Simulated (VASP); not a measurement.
Input of a VASP 6.6.1 run:

File INCAR:

```
PREC = Accurate ; ENCUT = 520
EDIFF = 1E-6 ; ISMEAR = 0
SIGMA = 0.1 ; LREAL = F
LASPH = T ; NELM = 100
ALGO = Fast ; ISIF = 2
LWAVE = F ; LCHARG = F
LDIPOL = T ; IDIPOL = 3
DIPOL = 0.5 0.5 0.401 ; GGA = PE
IVDW = 12 ; NBANDS = 30
```

File KPOINTS:

```
Automatic mesh
0
Gamma
  12 12 1
```

POSCAR

```
IrSeS
1.0
    3.3302911578      0.0000000000      0.0000000000
   -1.6651455789      2.8841167446      0.0000000000
    0.0000000000      0.0000000000     23.6794260930
Ir S Se
2 2 2
Direct
    0.0000000000      0.0000000000      0.2680434699
    0.3333333333      0.6666666667      0.5513997059
    0.3333333333      0.6666666667      0.3205192988
    0.6666666667      1.3333333333      0.6038755347
    0.3333333333      0.6666666667      0.1900383895
    0.6666666667      1.3333333333      0.4733946255
```

Potentials or basis: VASP PAW PBE potentials, release 64 (Ir, S, Se).

Run with:

```console
$ cat potpaw_PBE.64/Ir/POTCAR potpaw_PBE.64/S/POTCAR potpaw_PBE.64/Se/POTCAR > POTCAR
$ mpirun -np 1 vasp_std > vasp.out
```

(1) Estimate the largest force.

(2) What does it give for the band gap on the k mesh?

(3) What does it give for the dispersion energy per atom?

## Answers

(1) 0.179 eV/Å.

(2) none (metal or under the smearing width).

(3) -0.345 eV.

Time and hardware: the PBE+D3(BJ) single point behind this (6 atoms in its input) needed 2 min of wall time on one MPI rank of Intel Xeon 6975P-C (Granite Rapids). The host was shared, so the time is rough.
